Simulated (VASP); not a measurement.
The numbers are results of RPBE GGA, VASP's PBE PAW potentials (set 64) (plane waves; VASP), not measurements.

The input files of a VASP run:

**KPOINTS**
```
Automatic mesh
0
Gamma
8 8 2
0 0 0
```

POSCAR:
```
WSe2
1
    1.6579609426    -2.8716722505     0.0000000000
    1.6579609426     2.8716722505     0.0000000000
    0.0000000000     0.0000000000    16.9184883062
W Se
2 4
Direct
  0.3333330000   0.6666670000   0.2500000000
  0.6666670000   0.3333330000   0.7500000000
  0.3333330000   0.6666670000   0.8482794917
  0.6666670000   0.3333330000   0.3482794917
  0.6666670000   0.3333330000   0.1517205083
  0.3333330000   0.6666670000   0.6517205083
```

**INCAR**
```
SIGMA  =  0.05   # width (eV)
NELM  =  100
EDIFFG  =  -0.01   # ionic stop
EDIFF  =  1E-7   # SCF stop (eV)
ENCUT  =  520   # plane-wave cut-off (eV)
LASPH  =  T   # aspherical one-centre terms
LCHARG  =  F
GGA  =  RP
LREAL  =  F
ISMEAR  =  0   # Gaussian
LMAXMIX  =  6   # l cut-off of mixed one-centre charges
PREC  =  Accurate
ISIF  =  4
NSW  =  30   # most ionic steps
IBRION  =  2
LWAVE  =  F
ALGO  =  Normal   # blocked Davidson
SYSTEM  =  WSe2
```

POTCAR, in this order: W_sv Se (PBE.64 set). Program: vasp_std.

Output

OSZICAR:
```
...
DAV:   2    -0.890595743868E+01   -0.51079E+03   -0.50074E+03  1516   0.393E+02
DAV:   3    -0.416839876507E+02   -0.32778E+02   -0.32564E+02  1551   0.916E+01
DAV:   4    -0.426811534075E+02   -0.99717E+00   -0.99441E+00  1594   0.162E+01
DAV:   5    -0.427075797223E+02   -0.26426E-01   -0.26417E-01  1594   0.255E+00    0.291E+01
DAV:   6    -0.411992351628E+02    0.15083E+01   -0.10780E+01  1429   0.182E+01    0.106E+01
DAV:   7    -0.409639306708E+02    0.23530E+00   -0.39739E+00  1497   0.836E+00    0.548E+00
DAV:   8    -0.408261482182E+02    0.13778E+00   -0.59436E-01  1663   0.449E+00    0.974E-01
DAV:   9    -0.408261728885E+02   -0.24670E-04   -0.55490E-02  1613   0.121E+00    0.769E-01
DAV:  10    -0.408241844351E+02    0.19885E-02   -0.16048E-02  1654   0.817E-01    0.125E-01
DAV:  11    -0.408238436798E+02    0.34076E-03   -0.19709E-03  1499   0.299E-01    0.154E-01
DAV:  12    -0.408236955908E+02    0.14809E-03   -0.27660E-04  1516   0.945E-02    0.629E-02
DAV:  13    -0.408235975639E+02    0.98027E-04   -0.24180E-04  1538   0.800E-02    0.801E-03
DAV:  14    -0.408235938486E+02    0.37154E-05   -0.14333E-05  1640   0.232E-02    0.323E-03
DAV:  15    -0.408235936469E+02    0.20164E-06   -0.19176E-06  1378   0.754E-03    0.408E-03
DAV:  16    -0.408235937340E+02   -0.87010E-07   -0.25773E-07  1224   0.347E-03
   1 F= -.40823594E+02 E0= -.40823594E+02  d E =-.408236E+02
       N       E                     dE             d eps       ncg     rms          rms(c)
DAV:   1    -0.408473176528E+02   -0.23724E-01   -0.21520E+00  1282   0.688E+00    0.119E+00
DAV:   2    -0.408520802072E+02   -0.47626E-02   -0.13345E-01  1471   0.147E+00    0.560E-01
DAV:   3    -0.408504615167E+02    0.16187E-02   -0.13313E-02  1607   0.624E-01    0.392E-01
DAV:   4    -0.408496606005E+02    0.80092E-03   -0.31532E-03  1660   0.276E-01    0.160E-01
DAV:   5    -0.408495471187E+02    0.11348E-03   -0.38913E-04  1524   0.931E-02    0.310E-02
DAV:   6    -0.408494956620E+02    0.51457E-04   -0.10070E-04  1520   0.523E-02    0.929E-03
DAV:   7    -0.408494833515E+02    0.12310E-04   -0.13626E-05  1525   0.157E-02    0.323E-03
DAV:   8    -0.408494784973E+02    0.48542E-05   -0.54436E-06  1357   0.103E-02    0.151E-03
DAV:   9    -0.408494778495E+02    0.64779E-06   -0.11465E-06  1370   0.495E-03    0.606E-04
DAV:  10    -0.408494778048E+02    0.44727E-07   -0.43424E-08  1067   0.111E-03
   2 F= -.40849478E+02 E0= -.40849478E+02  d E =-.258841E-01
       N       E                     dE             d eps       ncg     rms          rms(c)
DAV:   1    -0.408495194542E+02   -0.41605E-04   -0.35830E-03  1373   0.280E-01    0.487E-02
DAV:   2    -0.408495287478E+02   -0.92936E-05   -0.21028E-04  1492   0.586E-02    0.219E-02
DAV:   3    -0.408495274324E+02    0.13154E-05   -0.16980E-05  1626   0.226E-02    0.152E-02
DAV:   4    -0.408495270868E+02    0.34564E-06   -0.46321E-06  1691   0.106E-02    0.590E-03
DAV:   5    -0.408495273772E+02   -0.29043E-06   -0.57114E-07  1325   0.374E-03    0.126E-03
DAV:   6    -0.408495272152E+02    0.16203E-06   -0.15675E-07  1068   0.215E-03    0.369E-04
DAV:   7    -0.408495272521E+02   -0.36980E-07   -0.37160E-08   950   0.808E-04
   3 F= -.40849527E+02 E0= -.40849527E+02  d E =-.259335E-01
       N       E                     dE             d eps       ncg     rms          rms(c)
DAV:   1    -0.408969754003E+02   -0.47448E-01   -0.19227E+00  1240   0.872E+00    0.115E+00
DAV:   2    -0.408715321828E+02    0.25443E-01   -0.13978E-01  1321   0.209E+00    0.541E-01
DAV:   3    -0.408651823321E+02    0.63499E-02   -0.93388E-03  1461   0.585E-01    0.246E-01
DAV:   4    -0.408625428216E+02    0.26395E-02   -0.62608E-03  1415   0.372E-01    0.105E-01
DAV:   5    -0.408621853046E+02    0.35752E-03   -0.10574E-03  1605   0.169E-01    0.553E-02
DAV:   6    -0.408619717895E+02    0.21352E-03   -0.26541E-04  1601   0.795E-02    0.174E-02
DAV:   7    -0.408619034500E+02    0.68340E-04   -0.11159E-04  1604   0.418E-02    0.727E-03
DAV:   8    -0.408618961965E+02    0.72535E-05   -0.14698E-05  1571   0.202E-02    0.483E-03
DAV:   9    -0.408618958717E+02    0.32477E-06   -0.29989E-06  1294   0.945E-03    0.223E-03
DAV:  10    -0.408618959931E+02   -0.12137E-06   -0.22156E-07  1217   0.288E-03    0.750E-04
DAV:  11    -0.408618960091E+02   -0.16013E-07   -0.19484E-08   956   0.920E-04
   4 F= -.40861896E+02 E0= -.40861896E+02  d E =-.123688E-01
       N       E                     dE             d eps       ncg     rms          rms(c)
DAV:   1    -0.409696210459E+02   -0.10773E+00   -0.54982E+00  1240   0.147E+01    0.192E+00
DAV:   2    -0.408972845598E+02    0.72336E-01   -0.37925E-01  1321   0.349E+00    0.908E-01
DAV:   3    -0.408789531856E+02    0.18331E-01   -0.27640E-02  1440   0.979E-01    0.411E-01
DAV:   4    -0.408716446732E+02    0.73085E-02   -0.17562E-02  1408   0.615E-01    0.169E-01
DAV:   5    -0.408706937371E+02    0.95094E-03   -0.28845E-03  1598   0.277E-01    0.886E-02
DAV:   6    -0.408701740808E+02    0.51966E-03   -0.66765E-04  1587   0.127E-01    0.286E-02
DAV:   7    -0.408700210058E+02    0.15307E-03   -0.26823E-04  1603   0.667E-02    0.120E-02
DAV:   8    -0.408700066312E+02    0.14375E-04   -0.35127E-05  1574   0.331E-02    0.846E-03
DAV:   9    -0.408700058732E+02    0.75801E-06   -0.73871E-06  1546   0.153E-02    0.383E-03
DAV:  10    -0.408700061581E+02   -0.28488E-06   -0.69143E-07  1311   0.559E-03    0.116E-03
DAV:  11    -0.408700061970E+02   -0.38891E-07   -0.27934E-08   991   0.111E-03
   5 F= -.40870006E+02 E0= -.40870006E+02  d E =-.204789E-01
       N       E                     dE             d eps       ncg     rms          rms(c)
DAV:   1    -0.408701059392E+02   -0.99781E-04   -0.56248E-03  1254   0.472E-01    0.626E-02
DAV:   2    -0.408700302372E+02    0.75702E-04   -0.39906E-04  1379   0.113E-01    0.294E-02
DAV:   3    -0.408700114951E+02    0.18742E-04   -0.27888E-05  1453   0.314E-02    0.134E-02
DAV:   4    -0.408700035709E+02    0.79242E-05   -0.18716E-05  1437   0.201E-02    0.566E-03
DAV:   5    -0.408700027067E+02    0.86416E-06   -0.30997E-06  1649   0.941E-03    0.320E-03
DAV:   6    -0.408700021404E+02    0.56631E-06   -0.77705E-07  1499   0.460E-03    0.930E-04
DAV:   7    -0.408700019784E+02    0.16204E-06   -0.30050E-07  1212   0.258E-03    0.425E-04
DAV:   8    -0.408700019933E+02   -0.14940E-07   -0.31827E-08   936   0.118E-03
   6 F= -.40870002E+02 E0= -.40870002E+02  d E =-.204747E-01
       N       E                     dE             d eps       ncg     rms          rms(c)
DAV:   1    -0.408699751216E+02    0.26857E-04   -0.12146E-02  1282   0.463E-01    0.858E-02
DAV:   2    -0.408700160478E+02   -0.40926E-04   -0.68363E-04  1450   0.993E-02    0.369E-02
DAV:   3    -0.408700096986E+02    0.63492E-05   -0.35292E-05  1569   0.322E-02    0.261E-02
DAV:   4    -0.408700064974E+02    0.32012E-05   -0.12206E-05  1611   0.175E-02    0.798E-03
DAV:   5    -0.408700053722E+02    0.11251E-05   -0.15284E-06  1476   0.656E-03    0.157E-03
DAV:   6    -0.408700054163E+02   -0.44083E-07   -0.29584E-07  1168   0.290E-03
   7 F= -.40870005E+02 E0= -.40870005E+02  d E =-.342300E-05
       N       E                     dE             d eps       ncg     rms          rms(c)
DAV:   1    -0.408700249419E+02   -0.19570E-04   -0.30450E-03  1282   0.232E-01    0.432E-02
DAV:   2    -0.408700372434E+02   -0.12301E-04   -0.17106E-04  1450   0.497E-02    0.185E-02
DAV:   3    -0.408700373979E+02   -0.15450E-06   -0.86142E-06  1555   0.159E-02    0.130E-02
DAV:   4    -0.408700377565E+02   -0.35857E-06   -0.29891E-06  1611   0.875E-03    0.385E-03
DAV:   5    -0.408700380694E+02   -0.31293E-06   -0.38049E-07  1196   0.331E-03    0.762E-04
DAV:   6    -0.408700379599E+02    0.10951E-06   -0.74061E-08   887   0.149E-03    0.481E-04
DAV:   7    -0.408700380061E+02   -0.46172E-07   -0.16495E-08   774   0.596E-04
   8 F= -.40870038E+02 E0= -.40870038E+02  d E =-.360128E-04
```

OUTCAR:
```
------------------------ aborting loop because EDIFF is reached ----------------------------------------
  FORCE on cell =-STRESS in cart. coord.  units (eV):
  Direction    XX          YY          ZZ          XY          YZ          ZX
  --------------------------------------------------------------------------------------
  Total        0.0808343      0.0808342      0.1104178      0.0000000     -0.0000000      0.0000000
  in kB        0.8039061      0.8039059      1.0981177      0.0000000     -0.0000000      0.0000000
  external PRESSURE =       0.9019766 kB  Pullay stress =       0.0000000 kB
  volume of cell :      161.10
      direct lattice vectors                 reciprocal lattice vectors
     1.673995235 -2.899444395  0.000000000     0.298686633 -0.172446832  0.000000000
     1.673995235  2.899444395 -0.000000000     0.298686633  0.172446832  0.000000000
    -0.000000000 -0.000000000 16.595934835     0.000000000  0.000000000  0.060255720
 POSITION                                       TOTAL-FORCE (eV/Angst)
 -----------------------------------------------------------------------------------
      1.67400      0.96648      4.14898        -0.000000     -0.000000      0.000000
      1.67400     -0.96648     12.44695        -0.000000      0.000000      0.000000
      1.67400      0.96648     14.12797         0.000000      0.000000      0.001035
      1.67400     -0.96648      5.83000         0.000000     -0.000000      0.001035
      1.67400     -0.96648      2.46796        -0.000000     -0.000000     -0.001035
      1.67400      0.96648     10.76593         0.000000      0.000000     -0.001035
 -----------------------------------------------------------------------------------
    total drift:                                0.000153      0.001163     -0.000034
  FREE ENERGIE OF THE ION-ELECTRON SYSTEM (eV)
  ---------------------------------------------------
  free  energy   TOTEN  =       -40.8700380061 eV

  energy  without entropy=      -40.8700380061  energy(sigma->0) =      -40.87003801

 reached required accuracy - stopping structural energy minimisation
```
(Selected blocks of OUTCAR.)

File CONTCAR:
```
WSe2
   1.00000000000000
     1.6739952345770184   -2.8994443947355180    0.0000000000000000
     1.6739952345770184    2.8994443947355180   -0.0000000000000000
    -0.0000000000000000   -0.0000000000000000   16.5959348347351785
  W               Se
     2     4
Direct
     0.3333330000000032    0.6666669999999968    0.2500000000000000
     0.6666669999999968    0.3333330000000032    0.7500000000000000
     0.3333330000000032    0.6666669999999968    0.8512910082617435
     0.6666669999999968    0.3333330000000032    0.3512910082617436
     0.6666669999999968    0.3333330000000032    0.1487089917382564
     0.3333330000000032    0.6666669999999968    0.6487089917382565
```

OUTCAR:
```
 val. band max:        3.2202003602   @ k =   0.3750   0.2500   0.0000

 cond. band min:       5.0560207198   @ k =   0.3750   0.2500   0.0000


 Fermi energy:         3.5454499537

 k-point     1 :       0.0000    0.0000    0.0000
  band No.  band energies     occupation
      1     -70.8000      2.00000
      2     -70.7999      2.00000
      3     -34.9907      2.00000
      4     -34.9907      2.00000
      5     -34.9147      2.00000
      6     -34.9147      2.00000
      7     -34.9147      2.00000
      8     -34.9147      2.00000
      9     -11.2074      2.00000
     10     -11.2015      2.00000
     11     -10.0041      2.00000
     12      -9.9929      2.00000
     13      -2.7035      2.00000
     14      -2.6236      2.00000
     15       1.0254      2.00000
     16       1.0254      2.00000
     17       1.0256      2.00000
     18       1.0256      2.00000
     19       1.1127      2.00000
     20       1.4676      2.00000
     21       2.0985      2.00000
     22       2.0985      2.00000
     23       2.0993      2.00000
     24       2.0994      2.00000
     25       2.9852      2.00000
     26       3.2158      2.00000
     27       6.1740      0.00000
     28       6.1741      0.00000
     29       6.1753      0.00000
     30       6.1754      0.00000
     31       6.3329      0.00000

 k-point     2 :       0.1250    0.0000    0.0000
  band No.  band energies     occupation
      1     -70.7988      2.00000
      2     -70.7988      2.00000
      3     -34.9855      2.00000
      4     -34.9855      2.00000
      5     -34.9425      2.00000
      6     -34.9425      2.00000
      7     -34.9212      2.00000
      8     -34.9212      2.00000
      9     -10.9927      2.00000
     10     -10.9869      2.00000
     11      -9.8959      2.00000
     12      -9.8854      2.00000
     13      -2.4258      2.00000
     14      -2.3460      2.00000
     15       0.3879      2.00000
     16       0.3887      2.00000
     17       0.7048      2.00000
...
```

Without a dispersion term in the relaxation, distances and binding between the weakly bound layers, chains or molecules are unreliable, and so is what depends on them. Unless said otherwise, spin-orbit coupling is left out, though it shifts the bands of the heavy elements here.

The compound is WSe2 in the 2H layered structure. This cell is one point of a volume scan, at 0.97 of the reference volume. The 8 × 8 × 2 mesh misses the K point (1/3, 1/3, 0), where the layers have band extrema, so the printed band edges are only those of the mesh and the gap between them is too wide. Symmetry was kept, so distortions that lower it aren't found.
